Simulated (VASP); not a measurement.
# CsPbCl3 (P-4m2) in VASP: single point with PBEsol

Aim: the single point of CsPbCl3 with PBEsol.

Everything below comes from runs of VASP 6.6.1. Logs are shortened: lines on timing, memory, paths and dates and some standing lists are left out, and cuts for length are marked.

## (1) The cell of the first run

It takes space group P-4m2 (No. 115, tetragonal). The conventional cell has a = 5.626 Å, b = 5.626 Å, c = 5.626 Å, α = 90.00°, β = 90.00°, γ = 90.00°. Within 4.9 Å of Cs (site symmetry -4m2) lie 12 Cl at 3.67 to 4.31 Å and 8 Pb at 4.87 Å. Within 3.7 Å of Pb (site symmetry -4m2) lie 6 Cl at 2.81 to 2.85 Å. Cl (site symmetry 2mm) has 2 Pb at 2.85 Å and 2 Cs at 3.67 Å and 2 Cl at 3.67 Å within 3.8 Å. Within 3.7 Å of Cl (site symmetry -4m2) lie 2 Pb at 2.81 Å and 4 Cl at 3.67 Å.

## (2) Single point, PBEsol (atoms displaced along a vibrational mode)

File INCAR:

```
  PREC = Accurate
  ENCUT = 520
  EDIFF = 1E-7
  ISMEAR = 0
  SIGMA = 0.02
  LREAL = F
  LASPH = T
  NELM = 80
  ALGO = Normal
  ISIF = 2
  LWAVE = F
  LCHARG = F
  GGA = PS
  NBANDS = 30
```

File KPOINTS:

```
Automatic mesh
0
Gamma
  4 4 4
```

File POSCAR:

```
CsPbCl3
1.0
    5.6255042697      0.0000000000      0.0000000000
    0.0000000000      5.6255042697      0.0000000000
    0.0000000000      0.0000000000      5.6255042697
Cs Pb Cl
1 1 3
Direct
    0.0000000000      0.0000000000      0.0000000000
    0.5000000000      0.5000000000      0.5000000000
    0.5000000000      0.4200071712      0.0000000000
    0.5000000000      0.0000000000      0.5000000000
    0.0000000000      0.5799928288      0.5000000000
```

Potentials or basis: VASP PAW PBE potentials, release 64 (Cs_sv, Pb_d, Cl).

Started as:

```console
cat potpaw_PBE.64/Cs_sv/POTCAR potpaw_PBE.64/Pb_d/POTCAR potpaw_PBE.64/Cl/POTCAR > POTCAR
mpirun -np 1 vasp_std > vasp.out
```

OUTCAR:

```text
PREC = Accurate
   ENCUT = 520
   EDIFF = 1E-7
   ISMEAR = 0
   LREAL = F
   LASPH = T
   NELM = 80
   ISIF = 2
   GGA = PS

 ion  position               nearest neighbor table
   1  0.000  0.000  0.000-
   2  0.500  0.500  0.500-   4 2.81   4 2.81   5 2.85   3 2.85   3 2.85   5 2.85
   3  0.500  0.420  0.000-   2 2.85   2 2.85
   4  0.500  0.000  0.500-   2 2.81   2 2.81
   5  0.000  0.580  0.500-   2 2.85   2 2.85

  LATTYP: Found a simple cubic cell.
 ALAT       =     5.6255042697

  Lattice vectors:

 A1 = (   5.6255042697,   0.0000000000,   0.0000000000)
 A2 = (   0.0000000000,   5.6255042697,   0.0000000000)
 A3 = (   0.0000000000,   0.0000000000,   5.6255042697)

Analysis of symmetry for initial positions (statically):
=====================================================================
 Subroutine PRICEL returns:
 Original cell was already a primitive cell.

 Routine SETGRP: Setting up the symmetry group for a
 simple cubic supercell.

 Subroutine GETGRP returns: Found  8 space group operations
 (whereof  8 operations were pure point group operations)
 out of a pool of 48 trial point group operations.

The static configuration has the point symmetry D_2d.

Analysis of symmetry for dynamics (positions and initial velocities):
=====================================================================
 Subroutine PRICEL returns:
 Original cell was already a primitive cell.

 Routine SETGRP: Setting up the symmetry group for a
 simple cubic supercell.

 Subroutine GETGRP returns: Found  8 space group operations
 (whereof  8 operations were pure point group operations)
 out of a pool of 48 trial point group operations.

The dynamic configuration has the point symmetry D_2d.

 Subroutine INISYM returns: Found  8 space group operations
 (whereof  8 operations are pure point group operations),
 and found     1 'primitive' translations

----------------------------------------------------------------------------------------

                                     Primitive cell

  volume of cell :     178.0264

  direct lattice vectors                    reciprocal lattice vectors
     5.625504270  0.000000000  0.000000000     0.177761842  0.000000000  0.000000000
     0.000000000  5.625504270  0.000000000     0.000000000  0.177761842  0.000000000
     0.000000000  0.000000000  5.625504270     0.000000000  0.000000000  0.177761842

  length of vectors
     5.625504270  5.625504270  5.625504270     0.177761842  0.177761842  0.177761842

  position of ions in fractional coordinates (direct lattice)
     0.000000000  0.000000000  0.000000000
     0.500000000  0.500000000  0.500000000
     0.500000000  0.420007171  0.000000000
     0.500000000  0.000000000  0.500000000
     0.000000000  0.579992829  0.500000000

  ion indices of the primitive-cell ions
   primitive index   ion index
                 1           1
                 2           2
                 3           3
                 4           4
                 5           5

----------------------------------------------------------------------------------------

 KPOINTS: Automatic mesh

Automatic generation of k-mesh.
 Grid dimensions read from file:
 generate k-points for:    4    4    4

 Generating k-lattice:

  Cartesian coordinates                     Fractional coordinates (reciprocal lattice)
     0.044440460  0.000000000  0.000000000     0.250000000  0.000000000  0.000000000
     0.000000000  0.044440460  0.000000000     0.000000000  0.250000000  0.000000000
     0.000000000  0.000000000  0.044440460     0.000000000  0.000000000  0.250000000

  Length of vectors
     0.044440460  0.044440460  0.044440460

  Shift w.r.t. Gamma in fractional coordinates (k-lattice)
     0.000000000  0.000000000  0.000000000

 Subroutine IBZKPT returns following result:
 ===========================================

 Found     18 irreducible k-points:

 Following reciprocal coordinates:
            Coordinates               Weight
  0.000000  0.000000  0.000000      1.000000
  0.250000  0.000000  0.000000      4.000000
  0.000000  0.250000  0.000000      2.000000
  0.500000  0.000000  0.000000      2.000000
  0.000000  0.500000  0.000000      1.000000
  0.250000  0.250000  0.000000      8.000000
[... 10 lines left out ...]
  0.500000  0.250000  0.500000      2.000000
  0.500000  0.500000  0.500000      1.000000
   k-points           NKPTS =     18   k-points in BZ     NKDIM =     18   number of bands    NBANDS=     30
   number of dos      NEDOS =    301   number of ions     NIONS =      5
   total plane-waves  NPLWV =  74088
   dimension x,y,z NGX =    42 NGY =   42 NGZ =   42
   dimension x,y,z NGXF=    84 NGYF=   84 NGZF=   84
   ions per type =               1   1   3
   NGX,Y,Z   is equivalent  to a cutoff of  12.41, 12.41, 12.41 a.u.
   NGXF,Y,Z  is equivalent  to a cutoff of  24.82, 24.82, 24.82 a.u.
 SYSTEM =  unknown system
   PREC   = accura    normal or accurate (medium, high low for compatibility)
   ISTART =      0    job   : 0-new  1-cont  2-samecut
   ICHARG =      2    charge: 1-file 2-atom 10-const
   ISPIN  =      1    spin polarized calculation?
   LNONCOLLINEAR =      F non collinear calculations
   LSORBIT =      F    spin-orbit coupling
   LASPH  =      T    aspherical Exc in radial PAW
   ENCUT  =  520.0 eV  38.22 Ry    6.18 a.u.  10.46 10.46 10.46*2*pi/ulx,y,z
   NELM   =     80;   NELMIN=  2; NELMDL= -5     # of ELM steps
   EDIFF  = 0.1E-06   stopping-criterion for ELM
   LREAL  =      F    real-space projection
   EDIFFG = 0.1E-05   stopping-criterion for IOM
   NSW    =      0    number of steps for IOM
   IBRION =     -1    ionic relax: 0-MD 1-quasi-New 2-CG
   NFREE  =      0    steps in history (QN), initial steepest desc. (CG)
   ISIF   =      2    stress and relaxation
   ISYM   =      2    0-nonsym 1-usesym 2-fastsym
   POTIM  = 0.5000    time-step for ionic-motion
   TEBEG  =    0.0;   TEEND  =   0.0 temperature during run
   PSTRESS=    0.0 pullay stress
   NELECT =      44.0000    total number of electrons
   NUPDOWN=      -1.0000    fix difference up-down
   EMIN   =  10.00;   EMAX   =-10.00  energy-range for DOS
   EFERMI =   0.00;   METHOD = LEGACY
   ISMEAR =     0;   SIGMA  =   0.02  broadening in eV -4-tet -1-fermi 0-gaus
   EFERMI_NEDOS =   21; number of points for ismear=-14 and -15
   IALGO  =     38    algorithm
   IMIX   =      4    mixing-type and parameters
     AMIX     =   0.40;   BMIX     =  1.00
     AMIX_MAG =   1.60;   BMIX_MAG =  1.00
  volume/ion in A,a.u.               =      35.61       240.28
  Fermi-wavevector in a.u.,A,eV,Ry     =   1.027380  1.941466 14.361069  1.055509
  Thomas-Fermi vector in A             =   2.161321
   LORBIT       =      0    0 simple, 1 ext, 2 COOP (PROOUT), +10 PAW based schemes
   GGA     = PS    functional components
   LHFCALC =     F    Hartree Fock is set to
   AEXX    =    0.0000 exact exchange contribution
   IVDW    =     0    specifies the selected vdW correction
   LEPSILON=     F    determine dielectric tensor
   LRPA    =     F    only Hartree local field effects (RPA)
 non-spin polarized calculation
 Gauss-broadening in eV      SIGMA  =   0.02
  energy-cutoff  :      520.00
  volume of cell :      178.03
 maximum number of plane-waves:      4828
 NGX is ok and might be reduce to    42
   NGX = 21   NGY = 21   NGZ = 21

 number of electron      44.0000012 magnetization

 Free energy of the ion-electron system (eV)
  ---------------------------------------------------
  ext. energy  EPLUGINS =         0.00000000
  ---------------------------------------------------
  free energy    TOTEN  =       -18.33732238 eV

  energy without entropy =      -18.33732238  energy(sigma->0) =      -18.33732238

 E-fermi :   1.3775     XC(G=0):  -7.9493

 val. band max:        1.2431524912   @ k =   0.5000   0.5000   0.5000
 cond. band min:       3.4224315514   @ k =   0.5000   0.5000   0.5000
 fundamental gap:      2.1792790601
 Fermi energy:         1.3774640176

 k-point     1 :       0.0000    0.0000    0.0000
  band No.  band energies     occupation
      1     -19.6222      2.00000
      2     -15.2028      2.00000
      3     -15.1978      2.00000
      4     -15.0123      2.00000
      5     -15.0056      2.00000
      6     -15.0056      2.00000
[... 22 lines left out ...]
     29       7.3027      0.00000
     30       7.3027      0.00000

 k-point     2 :       0.2500    0.0000    0.0000
  band No.  band energies     occupation
      1     -19.6210      2.00000
      2     -15.2017      2.00000
      3     -15.1611      2.00000
      4     -15.0130      2.00000
      5     -15.0090      2.00000
      6     -15.0056      2.00000
[... 22 lines left out ...]
     29       7.3785      0.00000
     30       7.4483      0.00000

 k-point     3 :       0.0000    0.2500    0.0000
  band No.  band energies     occupation
      1     -19.6211      2.00000
      2     -15.1978      2.00000
      3     -15.1542      2.00000
      4     -15.0123      2.00000
      5     -15.0063      2.00000
      6     -15.0063      2.00000
[... 22 lines left out ...]
     29       6.9569      0.00000
     30       7.7204      0.00000

 k-point     4 :       0.5000    0.0000    0.0000
  band No.  band energies     occupation
      1     -19.6197      2.00000
      2     -15.2016      2.00000
      3     -15.1208      2.00000
      4     -15.0145      2.00000
      5     -15.0136      2.00000
      6     -15.0056      2.00000
[... 22 lines left out ...]
     29       7.5555      0.00000
     30       8.2784      0.00000

 k-point     5 :       0.0000    0.5000    0.0000
  band No.  band energies     occupation
      1     -19.6201      2.00000
      2     -15.1976      2.00000
      3     -15.1040      2.00000
      4     -15.0123      2.00000
      5     -15.0071      2.00000
      6     -15.0071      2.00000
[... 22 lines left out ...]
     29       7.2834      0.00000
     30       8.3680      0.00000
[... 328 lines left out ...]
     29       7.7795      0.00000
     30       7.8163      0.00000

 k-point    16 :       0.5000    0.5000    0.2500
  band No.  band energies     occupation
      1     -19.6170      2.00000
      2     -15.1113      2.00000
      3     -15.0581      2.00000
      4     -15.0160      2.00000
      5     -15.0142      2.00000
      6     -15.0096      2.00000
[... 22 lines left out ...]
     29       7.4574      0.00000
     30       7.8399      0.00000

 k-point    17 :       0.5000    0.2500    0.5000
  band No.  band energies     occupation
      1     -19.6169      2.00000
      2     -15.1164      2.00000
      3     -15.0626      2.00000
      4     -15.0152      2.00000
      5     -15.0152      2.00000
      6     -15.0148      2.00000
[... 22 lines left out ...]
     29       7.3085      0.00000
     30       7.6501      0.00000

 k-point    18 :       0.5000    0.5000    0.5000
  band No.  band energies     occupation
      1     -19.6161      2.00000
      2     -15.0626      2.00000
      3     -15.0569      2.00000
      4     -15.0160      2.00000
      5     -15.0160      2.00000
      6     -15.0148      2.00000
[... 22 lines left out ...]
     29       7.1956      0.00000
     30       8.1325      0.00000

------------------------ aborting loop because EDIFF is reached ----------------------------------------

  FORCE on cell =-STRESS in cart. coord.  units (eV):
  Direction    XX          YY          ZZ          XY          YZ          ZX
  --------------------------------------------------------------------------------------
  -------------------------------------------------------------------------------------
  Total       -0.5774634      0.3065824     -0.5774634      0.0000000      0.0000000      0.0000000
  in kB       -5.1969755      2.7591383     -5.1969755      0.0000000      0.0000000      0.0000000
  external PRESSURE =      -2.5449376 kB  Pullay stress =       0.0000000 kB

 VOLUME and BASIS-vectors are now :
 -----------------------------------------------------------------------------
  energy-cutoff  :      520.00
  volume of cell :      178.03
      direct lattice vectors                 reciprocal lattice vectors
     5.625504270  0.000000000  0.000000000     0.177761842  0.000000000  0.000000000
     0.000000000  5.625504270  0.000000000     0.000000000  0.177761842  0.000000000
     0.000000000  0.000000000  5.625504270     0.000000000  0.000000000  0.177761842

 POSITION                                       TOTAL-FORCE (eV/Angst)
 -----------------------------------------------------------------------------------
      0.00000      0.00000      0.00000         0.000000      0.000000      0.000000
      2.81275      2.81275      2.81275         0.000000      0.000000      0.000000
      2.81275      2.36275      0.00000        -0.000000      0.098459     -0.000000
      2.81275      0.00000      2.81275         0.000000      0.000000      0.000000
      0.00000      3.26275      2.81275         0.000000     -0.098459      0.000000
 -----------------------------------------------------------------------------------
    total drift:                                0.000000      0.000000      0.000000

  FREE ENERGIE OF THE ION-ELECTRON SYSTEM (eV)
  ---------------------------------------------------
  free  energy   TOTEN  =       -18.3373223753 eV

  energy  without entropy=      -18.3373223753  energy(sigma->0) =      -18.33732238
```

It took 65 s on 1 thread of Intel Xeon 6975P-C (Granite Rapids), shared host; peak memory 0.3 GiB.

What came out:

```yaml
Free_energy: -18.3373 eV
Pressure: -0.3 GPa
Largest_force: 0.098 eV/Å
Band_gap_on_the_k_mesh: 2.18 eV
```

Forces in eV/Å, atoms in the order of the input:
```
Cs   0.000  0.000  0.000
Pb   0.000  0.000  0.000
Cl   0.000  0.098  0.000
Cl   0.000  0.000  0.000
Cl   0.000 -0.098  0.000
```

Caveat: the cell differs from its parent crystal (atoms displaced along a vibrational mode); the PAW data sets were made with another functional, which shifts forces and pressure a little; spin-orbit coupling is left out, which moves the levels of the heavy elements.
